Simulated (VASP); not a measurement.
Computed with r2SCAN+rVV10, VASP's PBE PAW potentials (set 64) (plane waves; VASP).

VASP ran on this input.

POSCAR:
```
SrMg
1
    4.1801608032     0.0000000000     0.0000000000
    0.0000000000     4.1801608032     0.0000000000
    0.0000000000     0.0000000000     4.1801608032
Mg Sr
1 1
Direct
  0.0000000000   0.0000000000   0.0000000000
  0.5000000000   0.5000000000   0.5000000000
```

File KPOINTS:
```
Automatic mesh
0
gamma
 8 8 8
```

### INCAR
```
SYSTEM = SrMg
PREC = Accurate
ENCUT = 400
EDIFF = 1E-6
NELM = 100
ALGO = Normal
LREAL = .FALSE.
LASPH = .TRUE.
ISMEAR = 1
SIGMA = 0.1
METAGGA = R2SCAN
LUSE_VDW = .TRUE.
BPARAM = 11.95
CPARAM = 0.0093
LMIXTAU = .TRUE.
LMAXMIX = 4
LWAVE = .FALSE.
LCHARG = .FALSE.
IBRION = 2
ISIF = 3
NSW = 60
EDIFFG = -0.01
```

POTCAR, in this order: Mg Sr_sv (PBE.64 set). Program: vasp_std.

Task: Predict the energy per atom (σ→0) and band gap (on the k-mesh).

Result: 
The energy per atom (σ→0) comes out as -9479 meV/atom and the band gap (on the k-mesh) is none (metal, semimetal or under 0.01 eV). The volume per atom is 36.39 Å³/atom.

File OSZICAR:
```
...
DAV:   2    -0.189594061202E+02    0.49161E-03   -0.20626E-03   924   0.405E-01    0.996E-02
DAV:   3    -0.189591592619E+02    0.24686E-03   -0.72363E-04   930   0.213E-01    0.407E-02
DAV:   4    -0.189591924050E+02   -0.33143E-04   -0.22698E-04   758   0.168E-01    0.407E-02
DAV:   5    -0.189592196351E+02   -0.27230E-04   -0.56435E-05   970   0.730E-02    0.107E-02
DAV:   6    -0.189592229482E+02   -0.33131E-05   -0.31956E-05  1008   0.497E-02    0.620E-03
DAV:   7    -0.189592305605E+02   -0.76123E-05   -0.10146E-05   776   0.347E-02    0.256E-03
DAV:   8    -0.189592307857E+02   -0.22519E-06   -0.42650E-06   724   0.269E-02
   2 F= -.18959231E+02 E0= -.18958740E+02  d E =-.135684E-03
```

The structure comes from a measured SrMg entry (Pm-3m) of the Crystallography Open Database, whose conditions weren't checked. This run relaxes it. Symmetry was kept, so distortions that lower it aren't found. The start is the result of an earlier pass.
